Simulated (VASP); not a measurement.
These are PBE GGA, VASP's PBE PAW potentials (set 64) (plane waves; VASP 6.6.1) values and carry that method's errors.

The input files of a VASP run:

INCAR:
```
# general
SYSTEM   =  WC
PREC     =  Accurate
ENCUT    =  520
LREAL    =  .FALSE.
LASPH    =  .TRUE.

# electronic loop
EDIFF    =  1E-6
NELM     =  100
ALGO     =  Normal
LMAXMIX  =  6

# smearing
ISMEAR   =  1
SIGMA    =  0.1

# functional
GGA      =  PE

# ions
ISIF     =  2

# output
LWAVE    =  .FALSE.
LCHARG   =  .FALSE.
```

### POSCAR
```
WC
1.0
  1.4526280000  -2.5409870000   0.0000000000
  1.4526280000   2.5409870000   0.0000000000
  0.0000000000   0.0000000000   2.7686920000
W C
1 1
Direct
  0.0000000000   0.0000000000   0.0000000000
  0.3588770000   0.6922110000   0.5000000000
```

### KPOINTS
```
Automatic mesh
0
Gamma
13 13 12
0 0 0
```

POTCAR, in this order: W_sv C (PBE.64 set). Program: vasp_std.

What VASP printed:

### OSZICAR
```
       N       E                     dE             d eps       ncg     rms          rms(c)
DAV:   1     0.111431240058E+03    0.11143E+03   -0.98650E+03 15502   0.155E+03
DAV:   2    -0.214460032216E+02   -0.13288E+03   -0.12927E+03 17670   0.383E+02
DAV:   3    -0.253957220924E+02   -0.39497E+01   -0.39212E+01 18906   0.612E+01
DAV:   4    -0.254328371994E+02   -0.37115E-01   -0.37095E-01 16970   0.629E+00
DAV:   5    -0.254331368791E+02   -0.29968E-03   -0.29967E-03 18225   0.583E-01    0.339E+01
DAV:   6    -0.224237254760E+02    0.30094E+01   -0.95135E+00 17415   0.318E+01    0.929E+00
DAV:   7    -0.223708799817E+02    0.52845E-01   -0.38058E-01 16090   0.562E+00    0.644E+00
DAV:   8    -0.223453921321E+02    0.25488E-01   -0.61111E-02 17530   0.237E+00    0.941E-01
DAV:   9    -0.223443230047E+02    0.10691E-02   -0.34888E-03 16575   0.466E-01    0.133E-01
DAV:  10    -0.223442868444E+02    0.36160E-04   -0.24046E-04 18130   0.206E-01    0.708E-02
DAV:  11    -0.223442860581E+02    0.78632E-06   -0.14126E-05 17165   0.379E-02    0.104E-02
DAV:  12    -0.223442851149E+02    0.94317E-06   -0.40267E-06 16170   0.203E-02
   1 F= -.22344285E+02 E0= -.22344250E+02  d E =-.105499E-03
```

### OUTCAR
```
------------------------ aborting loop because EDIFF is reached ----------------------------------------
  FORCE on cell =-STRESS in cart. coord.  units (eV):
  Direction    XX          YY          ZZ          XY          YZ          ZX
  --------------------------------------------------------------------------------------
  Total        1.3389196      0.6287917      4.0576468     -0.4751748      0.0000000      0.0000000
  in kB      104.9551106     49.2896697    318.0704543    -37.2479615      0.0000000      0.0000000
  external PRESSURE =     157.4384115 kB  Pullay stress =       0.0000000 kB
  volume of cell :       20.44
      direct lattice vectors                 reciprocal lattice vectors
     1.452628000 -2.540987000  0.000000000     0.344203747 -0.196773931  0.000000000
     1.452628000  2.540987000  0.000000000     0.344203747  0.196773931  0.000000000
     0.000000000  0.000000000  2.768692000     0.000000000  0.000000000  0.361181381
 POSITION                                       TOTAL-FORCE (eV/Angst)
 -----------------------------------------------------------------------------------
      0.00000      0.00000      0.00000         1.280065     -0.113025      0.000000
      1.52684      0.84700      1.38435        -1.280065      0.113025      0.000000
 -----------------------------------------------------------------------------------
    total drift:                               -0.000370      0.000034      0.000000
  FREE ENERGIE OF THE ION-ELECTRON SYSTEM (eV)
  ---------------------------------------------------
  free  energy   TOTEN  =       -22.3442851149 eV

  energy  without entropy=      -22.3441796162  energy(sigma->0) =      -22.34424995
```
(Selected blocks of OUTCAR.)

The compound is WC in the wc structure. The cell was not relaxed at this level, atoms are displaced from their ideal sites.
